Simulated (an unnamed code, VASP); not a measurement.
# Cross-check of RuS between VASP and the unnamed code, part 2 of 2

One calculation is typed for both programs; each brings its own data sets and cutoff. How far apart do they land? The cell is invented: As first built, before any earlier steps moved the atoms: it takes the ZrS structure with some of its atoms replaced by other elements, volume scaled by an estimate. It may not be a known or stable phase. The cell comes out of the VASP series on this material, whose earlier steps may have relaxed, scaled or displaced it; both programs get it as it stands.

VASP 6.6.1 and the unnamed code.

So far: The structure; VASP: band structure, PBEsol; the unnamed code: band structure, PBEsol; Comparison.

### 5. VASP: band structure, PBE, spin-orbit coupling

Level of this step: PBE, spin-orbit coupling, no spin polarisation; plane waves and PAW (Ru_pv, S); invented cell (VASP).

The same path points are solved in both programs, so levels can be compared one by one.

The input, INCAR:

```
SYSTEM = RuS
PREC = Accurate
ENCUT = 400
EDIFF = 1E-06
NELM = 100
ISMEAR = 0
SIGMA = 0.02
LREAL = .FALSE.
ALGO = Normal
GGA = PE
LNONCOLLINEAR = .TRUE.
MAGMOM = 0 0 0 0 0 0
NBANDS = 32
GGA_COMPAT = .FALSE.
LASPH = .TRUE.
LSORBIT = .TRUE.
LMAXMIX = 4
LORBIT = 11
LWAVE = .FALSE.
LCHARG = .FALSE.
KPAR = 4
```

The input, POSCAR:

```
RuS
1.0
    0.0000000000      2.4502571123      2.4502571123
    2.4502571123      0.0000000000      2.4502571123
    2.4502571123      2.4502571123      0.0000000000
Ru S
1 1
Direct
    0.0000000000      0.0000000000      0.0000000000
    0.5000000000      0.5000000000      0.5000000000
```

The input, KPOINTS:

```
Automatic mesh
0
Gamma
6 6 6
0 0 0
```

The input, KPOINTS_OPT:

```
Line mode
16
Line-mode
Reciprocal
  0.00000000   0.00000000   0.00000000 GAMMA
  0.50000000   0.00000000   0.50000000 X

  0.50000000   0.00000000   0.50000000 X
  0.50000000   0.25000000   0.75000000 W

  0.50000000   0.25000000   0.75000000 W
  0.37500000   0.37500000   0.75000000 K

  0.37500000   0.37500000   0.75000000 K
  0.00000000   0.00000000   0.00000000 GAMMA

  0.00000000   0.00000000   0.00000000 GAMMA
  0.50000000   0.50000000   0.50000000 L

  0.50000000   0.50000000   0.50000000 L
  0.62500000   0.25000000   0.62500000 U

  0.62500000   0.25000000   0.62500000 U
  0.50000000   0.25000000   0.75000000 W

  0.50000000   0.25000000   0.75000000 W
  0.50000000   0.50000000   0.50000000 L

  0.50000000   0.50000000   0.50000000 L
  0.37500000   0.37500000   0.75000000 K

  0.62500000   0.25000000   0.62500000 U
  0.50000000   0.00000000   0.50000000 X
```

PAW data sets: Ru_pv and S (PBE family, release 64).

Run with:

```bash
mpirun -np 4 vasp_ncl
```

Numbers of over 12 decimals in the logs are rounded to 6 here.

The program printed:

```text
[banner, memory and clock lines left out]
running    4 mpi-ranks, on    1 nodes
[...]
LDA part: xc-table for (Slater+PW92), standard interpolation
 POSCAR, INCAR and KPOINTS ok, starting setup
[...]
entering main loop
       N       E                     dE             d eps       ncg     rms          rms(c)
DAV:   1     0.162120702742E+03    0.16212E+03   -0.96717E+03  1072   0.102E+03
DAV:   2    -0.712047298807E+01   -0.16924E+03   -0.16369E+03  1160   0.333E+02
DAV:   3    -0.130510718422E+02   -0.59306E+01   -0.58671E+01  1248   0.635E+01
DAV:   4    -0.131246323628E+02   -0.73561E-01   -0.73480E-01  1192   0.704E+00
[...]
DAV:  11    -0.127880213153E+02   -0.46282E-04   -0.11948E-04  1232   0.794E-02    0.493E-02
DAV:  12    -0.127879985903E+02    0.22725E-04   -0.32752E-05  1144   0.441E-02    0.197E-02
DAV:  13    -0.127879985849E+02    0.53751E-08   -0.68849E-06  1240   0.193E-02
   1 F= -.12787999E+02 E0= -.12787532E+02  d E =-.932307E-03  mag=    -0.0000     0.0000    -0.0000
 Start KPOINTS_OPT (optional k-point list driver)
k-point batch [1-16\160]
       N       E                     dE             ncg
DAV:   1     0.977020287508E+03   -0.39615E+04     1056
DAV:   2    -0.174041680622E+04   -0.27174E+04     1208
DAV:   3    -0.182717299929E+04   -0.86756E+02     1200
DAV:   4    -0.182819985899E+04   -0.10269E+01     1344
DAV:   5    -0.182821671536E+04   -0.16856E-01     1160
DAV:   6    -0.182821742418E+04   -0.70882E-03     1384
DAV:   7    -0.182821743459E+04   -0.10411E-04     1112
DAV:   8    -0.182821743504E+04   -0.44815E-06      928
[...]
k-point batch [145-160\160]
       N       E                     dE             ncg
DAV:   1     0.884537809123E+03   -0.10424E+05     1080
DAV:   2    -0.175713744588E+04   -0.26417E+04     1152
DAV:   3    -0.184589778895E+04   -0.88760E+02     1272
DAV:   4    -0.184680696417E+04   -0.90918E+00     1152
DAV:   5    -0.184681873780E+04   -0.11774E-01     1240
DAV:   6    -0.184681896135E+04   -0.22354E-03     1200
DAV:   7    -0.184681896582E+04   -0.44720E-05     1256
DAV:   8    -0.184681896591E+04   -0.91994E-07      840
```

From OUTCAR (step 5):

```text
  Total        0.0776743      0.0776743      0.0776743     -0.0000000      0.0000000     -0.0000000
  in kB        4.2298291      4.2298291      4.2298291     -0.0000000      0.0000000     -0.0000000
  external PRESSURE =       4.2298291 kB  Pullay stress =       0.0000000 kB

 POSITION                                       TOTAL-FORCE (eV/Angst)
 -----------------------------------------------------------------------------------
      0.00000      0.00000      0.00000        -0.000000     -0.000000      0.000000
      2.45026      2.45026      2.45026         0.000000      0.000000     -0.000000
 -----------------------------------------------------------------------------------
    total drift:                                0.000000     -0.000000     -0.000000

  FREE ENERGIE OF THE ION-ELECTRON SYSTEM (eV)
  ---------------------------------------------------
  free  energy   TOTEN  =       -12.7879985849 eV

  energy  without entropy=      -12.7870662779  energy(sigma->0) =      -12.78753243

 magnetization (x)
# of ion       s       p       d       tot
------------------------------------------
    1        0.000  -0.000   0.000   0.000
    2       -0.000  -0.000   0.000  -0.000
--------------------------------------------------
tot         -0.000  -0.000   0.000   0.000

 magnetization (y)
# of ion       s       p       d       tot
------------------------------------------
    1        0.000  -0.000   0.000   0.000
    2        0.000   0.000   0.000   0.000
--------------------------------------------------
tot          0.000   0.000   0.000   0.000

 magnetization (z)
# of ion       s       p       d       tot
------------------------------------------
    1        0.000   0.000  -0.000   0.000
    2        0.000  -0.000   0.000  -0.000
--------------------------------------------------
tot          0.000  -0.000  -0.000   0.000

[... 1 part as in an earlier step ...]

[... 2 further parts left out ...]
[key lines of the parts left out:]
E-fermi :  10.3184
```

The run ends at a pressure of 0.42 GPa.

### 6. The unnamed code: band structure, PBE, spin-orbit coupling

The same cell, functional, mesh and smearing now go to the unnamed code, which takes its cutoff from its data sets.

The cell comes out of the VASP series on this material, whose earlier steps may have relaxed, scaled or displaced it; both programs get it as it stands.

The input, input.yaml:

```yaml
crystal:
  lattice:
    - [0.0, 2.4502571123, 2.4502571123]
    - [2.4502571123, 0.0, 2.4502571123]
    - [2.4502571123, 2.4502571123, 0.0]
  atoms:
    - { symbol: Ru, position: [0.0, 0.0, 0.0] }
    - { symbol: S, position: [0.5, 0.5, 0.5] }
hamiltonian:
  xc: pbe
  pseudopotentials: { kind: paw_fr }
magnetization:
  noncollinear: true
  spin_orbit: true
kpoints:
  mp_grid: { grid: [6, 6, 6] }
  band_path:
    path:
      - [0.0, 0.0, 0.0]
      - [0.16667, 0.0, 0.16667]
      - [0.33333, 0.0, 0.33333]
      - [0.5, 0.0, 0.5]
      - [0.5, 0.08333, 0.58333]
      - [0.5, 0.18333, 0.68333]
      - [0.5, 0.25, 0.75]
      - [0.45, 0.3, 0.75]
      - [0.40833, 0.34167, 0.75]
      - [0.35, 0.35, 0.7]
      - [0.225, 0.225, 0.45]
      - [0.075, 0.075, 0.15]
      - [0.03333, 0.03333, 0.03333]
      - [0.23333, 0.23333, 0.23333]
      - [0.4, 0.4, 0.4]
      - [0.51667, 0.46667, 0.51667]
      - [0.55833, 0.38333, 0.55833]
      - [0.60833, 0.28333, 0.60833]
      - [0.60833, 0.25, 0.64167]
      - [0.55833, 0.25, 0.69167]
      - [0.51667, 0.25, 0.73333]
      - [0.5, 0.3, 0.7]
      - [0.5, 0.38333, 0.61667]
      - [0.5, 0.48333, 0.51667]
      - [0.475, 0.475, 0.55]
      - [0.425, 0.425, 0.65]
      - [0.38333, 0.38333, 0.73333]
      - [0.59167, 0.18333, 0.59167]
      - [0.55, 0.1, 0.55]
      - [0.5, 0.0, 0.5]
    npoints: 1
scf:
  occupations: { method: gaussian, width: 0.02 }
  n_extra_bands: 14
output:
  forces: true
  stress: true
  eigenvalues: true
  write_density: true
  write_potential: true
  elf: true
  volumetric_format: npy
```

Run with:

```bash
dft run input.yaml --threads 2 --pin off --max-ram 4608MiB --backend cpu --events-out ev --progress --plain --runs-dir out
```

The program printed:

```text
[...]
non-collinear run that drives no moment, with spin-orbit: no starting moment large enough to seed its density (crystal.atoms[].spin), no starting occupations that ask for one, no magnetisation constraint and no magnetic field, so the semilocal B_xc is pinned to zero
Crystal: 2 atoms, lattice volume = 29.422 Å³
[...]
k-point 1: bands = [... 18 lower, 14.0313, 14.0313, 14.7820, 14.7820, 16.3262, 16.3262, 16.3270, 16.3270, ... 10 higher]
  k-point 2: bands = [... 18 lower, 14.8763, 14.8763, 15.5366, 15.5366, 18.8101, 18.8101, 18.8260, 18.8260, ... 10 higher]
  k-point 15: bands = [... 18 lower, 15.6968, 15.6968, 15.8290, 15.8290, 16.0129, 16.0129, 16.7174, 16.7174, ... 10 higher]
[key lines of the parts left out:]
SCF converged after 7 iterations
Magnetization: |M| = 0.0000 μB,  M = (+0.0000, +0.0000, +0.0000) μB
Free energy (F): -6781.632636 eV
Fermi energy:    16.108013 eV
P = ⅓ Tr σ = 0.8793 GPa (8.793 kbar)
```

Wall time 4.8 s (2 threads of Arm Neoverse V1, shared host); peak memory 0.36 GiB.

### 7. Comparison

What differs besides the data sets and the points named for the pairs above, as far as they apply: spin-orbit coupling enters by fully relativistic files in the unnamed code and inside the spheres in VASP; the data sets hold 22 valence electrons in the unnamed code (fully relativistic PAW (standard-fr) files) and 20 in VASP. Total energies have different zeros and are not compared.

Both answers:

```csv
quantity,unnamed code,VASP,difference
pressure (GPa),0.88,0.42,+0.46
```

Levels from 3 eV below to 2 eV above the Fermi level differ by 2 meV r.m.s. and 7 meV at most; each VASP level is matched to the nearest of the unnamed code, which flatters the figure a little.

### 8. Results

```
r.m.s. difference of levels near the Fermi level (band structure, PBEsol)                   : 2.9 meV
r.m.s. difference of levels near the Fermi level (band structure, PBE, spin-orbit coupling) : 1.9 meV
```

The r.m.s. difference of levels near the Fermi level is 2.9 meV (band structure, PBEsol), within the 80 meV picked in this series as the mark of a large difference. Differences of this kind measure data sets and numerical settings, not the functional's error against experiment.

[Lines on the potential files, build, host, timing and source positions are cut from VASP's logs without a mark.]

[Logs are printed without paths, hosts, clocks, repeated set-up lines and the standing remarks that a program may print on its own settings, such as how far it seeks lower states.]

[Hosts, paths, dates, database ids (printed as entryN), source tags and the programs' standing remarks are cut or masked in the printed files.]
